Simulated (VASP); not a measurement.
All values below come from PBEsol GGA, VASP's PBE PAW potentials (set 64) (plane waves; VASP).

VASP ran on this input.

### KPOINTS
```
Regular mesh
0
gamma
 8 8 4
0 0 0
```

INCAR:
```
EDIFF=1E-7
LCHARG=.FALSE.
ISIF=2
LWAVE=.FALSE.
SIGMA=0.1   # width (eV)
EDIFFG=-0.01   # ionic stop
ISMEAR=1   # Methfessel-Paxton
PREC=Accurate
NSW=30   # most ionic steps
LASPH=.TRUE.
ENCUT=480
LREAL=.FALSE.
ALGO=Normal
GGA=PS
SYSTEM=GdBi
IBRION=2
NELM=100
LMAXMIX=6   # l cut-off of mixed one-centre charges
```

POSCAR:
```
GdBi
1
    3.3663527449    -0.0084158819     0.0000000000
   -0.0084158819     3.3663527449     0.0000000000
    0.0000000000     0.0000000000    11.1077264432
Gd Bi
2 2
Direct
  0.0000000000   0.5000000000   0.0000000000
  0.5000000000   0.0000000000   0.5000000000
  0.0000000000   0.0000000000   0.2500000000
  0.0000000000   0.0000000000   0.7500000000
```

POTCAR, in this order: Gd_3 Bi_d (PBE.64 set). Program: vasp_std.

Output of the run:

**OSZICAR**
```
       N       E                     dE             d eps       ncg     rms          rms(c)
DAV:   1     0.403623768582E+03    0.40362E+03   -0.23519E+04  3528   0.172E+03
DAV:   2     0.190444853709E+02   -0.38458E+03   -0.37797E+03  3588   0.458E+02
DAV:   3    -0.177941523998E+02   -0.36839E+02   -0.35213E+02  4336   0.145E+02
DAV:   4    -0.195690556108E+02   -0.17749E+01   -0.17139E+01  4284   0.326E+01
DAV:   5    -0.196470437431E+02   -0.77988E-01   -0.75776E-01  4412   0.618E+00    0.248E+01
DAV:   6    -0.193589965537E+02    0.28805E+00   -0.81582E-01  4228   0.130E+01    0.135E+01
DAV:   7    -0.193405519003E+02    0.18445E-01   -0.19440E-01  4624   0.298E+00    0.185E+00
DAV:   8    -0.193420705238E+02   -0.15186E-02   -0.21879E-02  4428   0.119E+00    0.340E-01
DAV:   9    -0.193415797369E+02    0.49079E-03   -0.20933E-03  4888   0.345E-01    0.137E-01
DAV:  10    -0.193415562628E+02    0.23474E-04   -0.27794E-04  4340   0.169E-01    0.371E-02
DAV:  11    -0.193415588580E+02   -0.25952E-05   -0.34075E-05  5360   0.519E-02    0.635E-03
DAV:  12    -0.193415585615E+02    0.29648E-06   -0.29758E-06  4360   0.164E-02    0.800E-03
DAV:  13    -0.193415582376E+02    0.32394E-06   -0.45166E-07  3300   0.610E-03    0.828E-04
DAV:  14    -0.193415583354E+02   -0.97840E-07   -0.97453E-08  2208   0.350E-03
   1 F= -.19341558E+02 E0= -.19341658E+02  d E =-.193416E+02
```

OUTCAR:
```
------------------------ aborting loop because EDIFF is reached ----------------------------------------
  FORCE on cell =-STRESS in cart. coord.  units (eV):
  Direction    XX          YY          ZZ          XY          YZ          ZX
  --------------------------------------------------------------------------------------
  Total        0.1304751      0.1304751     -0.0972019     -0.0568819      0.0000000      0.0000000
  in kB        1.6607210      1.6607210     -1.2372100     -0.7240069      0.0000000      0.0000000
  external PRESSURE =       0.6947440 kB  Pullay stress =       0.0000000 kB
  volume of cell :      125.88
      direct lattice vectors                 reciprocal lattice vectors
     3.366352745 -0.008415882  0.000000000     0.297059258  0.000742648  0.000000000
    -0.008415882  3.366352745  0.000000000     0.000742648  0.297059258  0.000000000
     0.000000000  0.000000000 11.107726443     0.000000000  0.000000000  0.090027424
 POSITION                                       TOTAL-FORCE (eV/Angst)
 -----------------------------------------------------------------------------------
     -0.00421      1.68318      0.00000         0.000000     -0.000000      0.000000
      1.68318     -0.00421      5.55386         0.000000     -0.000000      0.000000
      0.00000      0.00000      2.77693        -0.000000      0.000000     -0.000000
      0.00000      0.00000      8.33079        -0.000000      0.000000      0.000000
 -----------------------------------------------------------------------------------
    total drift:                                0.000000      0.000000     -0.000000
  FREE ENERGIE OF THE ION-ELECTRON SYSTEM (eV)
  ---------------------------------------------------
  free  energy   TOTEN  =       -19.3415583354 eV

  energy  without entropy=      -19.3418583878  energy(sigma->0) =      -19.34165835

 reached required accuracy - stopping structural energy minimisation
```
(Selected blocks of OUTCAR.)

### OUTCAR
```
 val. band max:        5.4534349134   @ k =   0.2500   0.2500   0.0000

 cond. band min:       5.4953781529   @ k =  -0.3750   0.2500   0.0000


 Fermi energy:         5.4911336598

 k-point     1 :       0.0000    0.0000    0.0000
  band No.  band energies     occupation
      1     -17.2926      2.00000
      2     -17.2679      2.00000
      3     -17.1660      2.00000
      4     -17.0708      2.00000
      5     -17.0311      2.00000
      6     -17.0311      2.00000
      7     -17.0193      2.00000
      8     -17.0190      2.00000
      9     -17.0005      2.00000
     10     -17.0003      2.00000
     11     -16.6707      2.00000
     12     -16.6237      2.00000
     13     -16.2195      2.00000
     14     -16.2188      2.00000
     15     -16.1470      2.00000
     16     -16.1465      2.00000
     17      -6.8546      2.00000
     18      -6.4907      2.00000
     19       0.4736      2.00000
     20       2.8649      2.00000
     21       3.0944      2.00000
     22       4.5279      2.00000
     23       5.0534      2.00000
     24       5.2257      2.00113
     25       7.1596     -0.00000
     26       7.1625     -0.00000
     27       8.4487      0.00000
     28       8.4774      0.00000

 k-point     2 :       0.1250   -0.0000    0.0000
  band No.  band energies     occupation
      1     -17.2709      2.00000
      2     -17.2464      2.00000
      3     -17.1553      2.00000
      4     -17.0677      2.00000
      5     -17.0402      2.00000
      6     -17.0400      2.00000
      7     -17.0291      2.00000
      8     -17.0281      2.00000
      9     -17.0175      2.00000
     10     -16.9995      2.00000
     11     -16.6438      2.00000
     12     -16.6026      2.00000
     13     -16.3299      2.00000
     14     -16.2581      2.00000
     15     -16.2097      2.00000
     16     -16.1377      2.00000
     17      -6.6752      2.00000
     18      -6.3410      2.00000
     19       0.7448      2.00000
     20       2.8885      2.00000
...
```

The 4f electrons are frozen in the core of the lanthanide potential, so 4f levels and their magnetism are missing. This run gives a metal: the "val. band max" and "cond. band min" are only levels of the k-mesh on either side of the Fermi energy, not the edges of a gap. Unless said otherwise, spin-orbit coupling is left out, though it shifts the bands of the heavy elements here.

The structure was generated: GdBi was put into the PtS type (P4_2/mmc), a hypothetical phase for it, with a = 4.80 Å and c = 8.45 Å. The cell used here is far from that shape (a = 3.37 Å, c = 11.11 Å), so it keeps the type's sites but not its open fourfold network. It was also sheared slightly in the plane on purpose.
